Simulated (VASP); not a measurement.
A periodic (110) film of GaN (zinc blende) under biaxial in-plane strain, normal axis and ions relaxed with PBEsol. Gaps from mBJ in VASP (PAW), over mesh and path in the film cell's folded zone.

```
strain (%)  gap (eV)
----------  --------
-1             2.955
+0             2.909
+1             2.758
```

Question: Take the slope on the side of tension and predict the gap at +2 %.

Answer: The slope is -0.151 eV per cent, which gives 2.909 + (-0.151)(+2) = 2.61 eV. The run gave 2.60 eV, -0.01 eV from the line.

Runs of the series that failed, ran out of time, didn't relax or are held back are left out.

The compound is GaN in the zinc blende structure, a metastable form; wurtzite is the usual one.
